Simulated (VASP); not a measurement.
Calculation: PBE GGA, VASP's PBE PAW potentials (set 64) (plane waves; VASP).

A VASP calculation is set up with these files.

KPOINTS:
```
k-points along high-symmetry lines
12
Line-mode
Reciprocal
  0.000000   0.000000   0.000000 ! GAMMA
  0.500000   0.500000   0.500000 ! T

  0.500000   0.500000   0.500000 ! T
  0.815504   0.184496   0.500000 ! H_2

  0.500000  -0.184496   0.184496 ! H_0
  0.500000   0.000000   0.000000 ! L

  0.500000   0.000000   0.000000 ! L
  0.000000   0.000000   0.000000 ! GAMMA

  0.000000   0.000000   0.000000 ! GAMMA
  0.342248  -0.342248   0.000000 ! S_0

  0.657752   0.000000   0.342248 ! S_2
  0.500000   0.000000   0.500000 ! F

  0.500000   0.000000   0.500000 ! F
  0.000000   0.000000   0.000000 ! GAMMA
```

INCAR:
```
SYSTEM=ScCuO2
PREC=Accurate; ENCUT=500; LREAL=.False.
LASPH=.True.; ICHARG=11
EDIFF=1E-6; NELM=100; ALGO=Normal
LMAXMIX=4
ISMEAR=0; SIGMA=0.05
GGA=PE
LWAVE=.False.; LCHARG=.False.
```

**POSCAR**
```
ScCuO2
1
    1.6232297353     0.9371725509     5.7348098290
   -1.6232297353     0.9371725509     5.7348098290
   -0.0000000000    -1.8743440867     5.7348098276
Sc Cu O
1 1 2
Direct
  0.5000000000   0.5000000000   0.5000000000
  1.0000000000   1.0000000000   1.0000000000
  0.8928147443   0.8928147443   0.8928147443
  0.1071852557   0.1071852557   0.1071852557
```

POTCAR, in this order: Sc_sv Cu O (PBE.64 set). Program: vasp_std. Read from the step before: CHGCAR.

The run wrote:

OSZICAR:
```
       N       E                     dE             d eps       ncg     rms          rms(c)
DAV:   1     0.412999204448E+03    0.41300E+03   -0.17176E+04  3544   0.208E+03
DAV:   2     0.306023656143E+02   -0.38240E+03   -0.37510E+03  3580   0.535E+02
DAV:   3    -0.259379701777E+02   -0.56540E+02   -0.54034E+02  5706   0.194E+02
DAV:   4    -0.293420860581E+02   -0.34041E+01   -0.33838E+01  5252   0.481E+01
DAV:   5    -0.294262356690E+02   -0.84150E-01   -0.84030E-01  5197   0.762E+00
DAV:   6    -0.294281985917E+02   -0.19629E-02   -0.19627E-02  5404   0.114E+00
DAV:   7    -0.294282550602E+02   -0.56469E-04   -0.56468E-04  5100   0.180E-01
DAV:   8    -0.294282568744E+02   -0.18142E-05   -0.18141E-05  4790   0.307E-02
DAV:   9    -0.294282569365E+02   -0.62157E-07   -0.62146E-07  2962   0.646E-03
   1 F= -.29428257E+02 E0= -.29428257E+02  d E =-.260470E-16
```

File OUTCAR:
```
 val. band max:        3.5084608589   @ k =   0.5000   0.0000  -0.0000

 cond. band min:       5.7715288119   @ k =   0.5000   0.0000   0.0000



 k-point     1 :       0.0000    0.0000    0.0000
  band No.  band energies     occupation
      1     -45.3104      2.00000
      2     -24.0857      2.00000
      3     -23.7441      2.00000
      4     -23.7441      2.00000
      5     -14.9996      2.00000
      6     -13.7747      2.00000
      7      -2.8761      2.00000
      8      -0.7760      2.00000
      9      -0.7760      2.00000
     10       0.4875      2.00000
     11       0.8168      2.00000
     12       1.4897      2.00000
     13       1.4897      2.00000
     14       2.2569      2.00000
     15       2.2569      2.00000
     16       2.6286      2.00000
     17       2.6286      2.00000
     18       5.9577      0.00000
     19       6.8691      0.00000
     20       6.8691      0.00000
     21       7.7080      0.00000

 k-point     2 :       0.0455    0.0455    0.0455
  band No.  band energies     occupation
      1     -45.3104      2.00000
      2     -24.0858      2.00000
      3     -23.7441      2.00000
      4     -23.7441      2.00000
      5     -14.9969      2.00000
      6     -13.7784      2.00000
      7      -2.8627      2.00000
      8      -0.7724      2.00000
      9      -0.7724      2.00000
     10       0.4609      2.00000
     11       0.8199      2.00000
     12       1.4698      2.00000
     13       1.4698      2.00000
     14       2.2570      2.00000
     15       2.2570      2.00000
     16       2.6475      2.00000
     17       2.6475      2.00000
     18       5.9830      0.00000
     19       6.8686      0.00000
     20       6.8686      0.00000
     21       7.6991      0.00000

 k-point     3 :       0.0909    0.0909    0.0909
  band No.  band energies     occupation
      1     -45.3104      2.00000
      2     -24.0859      2.00000
      3     -23.7441      2.00000
      4     -23.7441      2.00000
...
```

The density is held fixed in this step, so its total energy and stress have no physical meaning.

The structure comes from a computed database's ScCuO2 entry (R-3m); how it stands against other phases isn't given here. It was relaxed first.
